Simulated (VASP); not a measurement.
Method: AM05 GGA, VASP's PBE PAW potentials (set 64) (plane waves; VASP 6.6.1).

A VASP calculation is set up with these files.

### INCAR
```
SYSTEM = TlCl
PREC = Accurate
ENCUT = 520
EDIFF = 1E-7
NELM = 100
ALGO = Normal
LREAL = .FALSE.
LASPH = .TRUE.
ISMEAR = -5
GGA = AM
LMAXMIX = 4
LWAVE = .FALSE.
LCHARG = .TRUE.
LORBIT = 11
NEDOS = 601
ISIF = 2
```

**KPOINTS**
```
Automatic
0
gamma
8 8 8
```

**POSCAR**
```
TlCl
1
    3.8195322090     0.0000000000     0.0000000000
   -0.0000000000     3.8195322090     0.0000000000
    0.0000000000     0.0000000000     3.8195322090
Tl Cl
1 1
Direct
  0.0000000000   0.0000000000   0.0000000000
  0.5000000000   0.5000000000   0.5000000000
```

POTCAR, in this order: Tl_d Cl (PBE.64 set). Program: vasp_std.

Output

**OUTCAR**
```
 ion  position               nearest neighbor table
   1  0.000  0.000  0.000-   2 3.31   2 3.31   2 3.31   2 3.31   2 3.31   2 3.31   2 3.31   2 3.31
  LATTYP: Found a simple cubic cell.
 ALAT       =     3.8195322090
 Subroutine PRICEL returns:
 Original cell was already a primitive cell.
 Subroutine GETGRP returns: Found 48 space group operations
The static configuration has the point symmetry O_h .
The dynamic configuration has the point symmetry O_h .
 Subroutine INISYM returns: Found 48 space group operations
 Subroutine IBZKPT returns following result:
 Found     35 irreducible k-points:

 Following reciprocal coordinates:
            Coordinates               Weight
  0.000000  0.000000  0.000000      1.000000
  0.125000  0.000000  0.000000      6.000000
  0.250000  0.000000  0.000000      6.000000
  0.375000  0.000000  0.000000      6.000000
  0.500000  0.000000  0.000000      3.000000
  0.125000  0.125000  0.000000     12.000000
  0.250000  0.125000  0.000000     24.000000
  0.375000  0.125000  0.000000     24.000000
  0.500000  0.125000  0.000000     12.000000
  0.250000  0.250000  0.000000     12.000000
  0.375000  0.250000  0.000000     24.000000
  0.500000  0.250000  0.000000     12.000000
  0.375000  0.375000  0.000000     12.000000
  0.500000  0.375000  0.000000     12.000000
  0.500000  0.500000  0.000000      3.000000
  0.125000  0.125000  0.125000      8.000000
  0.250000  0.125000  0.125000     24.000000
  0.375000  0.125000  0.125000     24.000000
  0.500000  0.125000  0.125000     12.000000
  0.250000  0.250000  0.125000     24.000000
  0.375000  0.250000  0.125000     48.000000
  0.500000  0.250000  0.125000     24.000000
  0.375000  0.375000  0.125000     24.000000
  0.500000  0.375000  0.125000     24.000000
  0.500000  0.500000  0.125000      6.000000
  0.250000  0.250000  0.250000      8.000000
  0.375000  0.250000  0.250000     24.000000
  0.500000  0.250000  0.250000     12.000000
  0.375000  0.375000  0.250000     24.000000
  0.500000  0.375000  0.250000     24.000000
  0.500000  0.500000  0.250000      6.000000
  0.375000  0.375000  0.375000      8.000000
  0.500000  0.375000  0.375000     12.000000
  0.500000  0.500000  0.375000      6.000000
  0.500000  0.500000  0.500000      1.000000
   k-points           NKPTS =     35   k-points in BZ     NKDIM =     35   number of bands    NBANDS=     14
   number of dos      NEDOS =    601   number of ions     NIONS =      2
   total plane-waves  NPLWV =  21952
   dimension x,y,z NGX =    28 NGY =   28 NGZ =   28
   dimension x,y,z NGXF=    56 NGYF=   56 NGZF=   56
   ions per type =               1   1
   PREC   = accura    normal or accurate (medium, high low for compatibility)
   ISTART =      0    job   : 0-new  1-cont  2-samecut
   ICHARG =      2    charge: 1-file 2-atom 10-const
   ISPIN  =      1    spin polarized calculation?
   LNONCOLLINEAR =      F non collinear calculations
   LSORBIT =      F    spin-orbit coupling
   INIWAV =      1    electr: 0-lowe 1-rand  2-diag
   ENCUT  =  520.0 eV  38.22 Ry    6.18 a.u.   7.10  7.10  7.10*2*pi/ulx,y,z
   NELM   =    100;   NELMIN=  2; NELMDL= -5     # of ELM steps
   EDIFF  = 0.1E-06   stopping-criterion for ELM
   LREAL  =      F    real-space projection
   NLSPLINE    = F    spline interpolate recip. space projectors
   LMAXMIX     =    4 max onsite mixed and CHGCAR
   VOSKOWN=      0    Vosko Wilk Nusair interpolation
   EDIFFG = 0.1E-05   stopping-criterion for IOM
   NSW    =      0    number of steps for IOM
   NBLOCK =      1;   KBLOCK =      1    inner block; outer block
   IBRION =     -1    ionic relax: 0-MD 1-quasi-New 2-CG
   NFREE  =      0    steps in history (QN), initial steepest desc. (CG)
...
```

File OSZICAR:
```
       N       E                     dE             d eps       ncg     rms          rms(c)
DAV:   1     0.102084401758E+03    0.10208E+03   -0.10046E+04  1020   0.126E+03
DAV:   2    -0.224124556052E+01   -0.10433E+03   -0.10189E+03  1214   0.261E+02
DAV:   3    -0.628888144454E+01   -0.40476E+01   -0.40405E+01  1088   0.468E+01
DAV:   4    -0.631750549090E+01   -0.28624E-01   -0.28623E-01  1190   0.470E+00
DAV:   5    -0.631791242633E+01   -0.40694E-03   -0.40693E-03  1166   0.536E-01    0.330E+00
DAV:   6    -0.600170497478E+01    0.31621E+00   -0.64475E-01  1118   0.477E+00    0.202E+00
DAV:   7    -0.597964865974E+01    0.22056E-01   -0.12404E-01  1028   0.188E+00    0.118E+00
DAV:   8    -0.597868457958E+01    0.96408E-03   -0.18687E-02  1064   0.111E+00    0.204E-01
DAV:   9    -0.597840947792E+01    0.27510E-03   -0.17653E-03  1180   0.254E-01    0.899E-02
DAV:  10    -0.597857071632E+01   -0.16124E-03   -0.36659E-04  1028   0.124E-01    0.286E-02
DAV:  11    -0.597856601468E+01    0.47016E-05   -0.16812E-05  1202   0.320E-02    0.123E-02
DAV:  12    -0.597856633186E+01   -0.31718E-06   -0.35160E-06  1060   0.153E-02    0.286E-03
DAV:  13    -0.597856648158E+01   -0.14972E-06   -0.37138E-07  1082   0.373E-03    0.158E-03
DAV:  14    -0.597856643066E+01    0.50918E-07   -0.70002E-08   676   0.207E-03
   1 F= -.59785664E+01 E0= -.59785664E+01  d E =0.000000E+00
```

File OUTCAR:
```
------------------------ aborting loop because EDIFF is reached ----------------------------------------
  FORCE on cell =-STRESS in cart. coord.  units (eV):
  Direction    XX          YY          ZZ          XY          YZ          ZX
  --------------------------------------------------------------------------------------
  Total       -0.0047384     -0.0047384     -0.0047384      0.0000000      0.0000000      0.0000000
  in kB       -0.1362434     -0.1362434     -0.1362434      0.0000000      0.0000000      0.0000000
  external PRESSURE =      -0.1362434 kB  Pullay stress =       0.0000000 kB
  volume of cell :       55.72
      direct lattice vectors                 reciprocal lattice vectors
     3.819532209  0.000000000  0.000000000     0.261812166  0.000000000  0.000000000
     0.000000000  3.819532209  0.000000000     0.000000000  0.261812166  0.000000000
     0.000000000  0.000000000  3.819532209     0.000000000  0.000000000  0.261812166
  FREE ENERGIE OF THE ION-ELECTRON SYSTEM (eV)
  ---------------------------------------------------
  free  energy   TOTEN  =        -5.9785664307 eV

  energy  without entropy=       -5.9785664307  energy(sigma->0) =       -5.97856643

 total charge

# of ion       s       p       d       tot
------------------------------------------
    1        1.308   0.124   9.672  11.104
    2        1.591   3.475   0.000   5.066
--------------------------------------------------
tot          2.899   3.599   9.672  16.171
```
(Selected blocks of OUTCAR.)

### OUTCAR
```
 val. band max:        2.7996301822   @ k =   0.5000   0.0000   0.0000

 cond. band min:       4.8079063406   @ k =   0.5000   0.0000   0.0000


 Fermi energy:         2.8413433808

 k-point     1 :       0.0000    0.0000    0.0000
  band No.  band energies     occupation
      1     -10.9857      2.00000
      2      -7.1737      2.00000
      3      -7.1737      2.00000
      4      -6.9200      2.00000
      5      -6.9200      2.00000
      6      -6.9200      2.00000
      7      -1.8255      2.00000
      8       1.2312      2.00000
      9       1.2312      2.00000
     10       1.2312      2.00000
     11      10.5555      0.00000
     12      10.5555      0.00000
     13      10.6339      0.00000
     14      10.6339      0.00000

 k-point     2 :       0.1250    0.0000    0.0000
  band No.  band energies     occupation
      1     -10.9487      2.00000
      2      -7.1715      2.00000
      3      -7.1469      2.00000
      4      -6.9326      2.00000
      5      -6.9326      2.00000
      6      -6.9188      2.00000
      7      -1.9751      2.00000
      8       1.2927      2.00000
      9       1.2927      2.00000
     10       1.3619      2.00000
     11       9.0264      0.00000
     12      10.4427      0.00000
     13      10.4427      0.00000
     14      10.6501      0.00000

 k-point     3 :       0.2500    0.0000    0.0000
  band No.  band energies     occupation
      1     -10.8563      2.00000
      2      -7.1661      2.00000
      3      -7.0842      2.00000
      4      -6.9628      2.00000
      5      -6.9628      2.00000
      6      -6.9161      2.00000
      7      -2.3153      2.00000
      8       1.4466      2.00000
      9       1.4466      2.00000
     10       1.7487      2.00000
     11       7.2074      0.00000
     12       9.9809      0.00000
     13       9.9809      0.00000
     14      10.9188      0.00000

 k-point     4 :       0.3750    0.0000    0.0000
  band No.  band energies     occupation
...
```

Unless said otherwise, spin-orbit coupling is left out, though it shifts the bands of the heavy elements here.

The compound is TlCl in the CsCl type structure. It was relaxed first.
